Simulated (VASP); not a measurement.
VASP runs on RbCl (rock salt) share one base input (PBE GGA, plane waves, VASP's PBE PAW potentials (set 64)) and change the settings named in each case.

**POSCAR**
```
RbCl
4.6527630
  0.0000000000   0.7071067235   0.7071067235
  0.7071067235   0.0000000000   0.7071067235
  0.7071067235   0.7071067235   0.0000000000
Rb Cl
1 1
Cart
  0.0000000000   0.0000000000   0.0000000000
  0.7071067235   0.7071067235   0.7071067235
```

### INCAR
```
ALGO=Normal
EDIFF=1E-6
ENCUT=400
GGA=PE
ISIF=2
ISMEAR=0
LASPH=T
LCHARG=F
LMAXMIX=4
LREAL=F
LWAVE=F
NELM=100
PREC=Accurate
SIGMA=0.05
SYSTEM=RbCl
```

File KPOINTS:
```
Regular mesh
0
G
 6 6 6
0 0 0
```

POTCAR, in this order: Rb_sv Cl (PBE.64 set). Program: vasp_std.

| change | electronic steps |
|---|---|
| base run | 13 |
| NBANDS = 9 | 13 |
| NBANDS = 10 | 13 |
| NBANDS = 16 | 13 |
| NBANDS = 24 | 13 |

The compound is RbCl in the rock salt structure. The cell was not relaxed at this level.
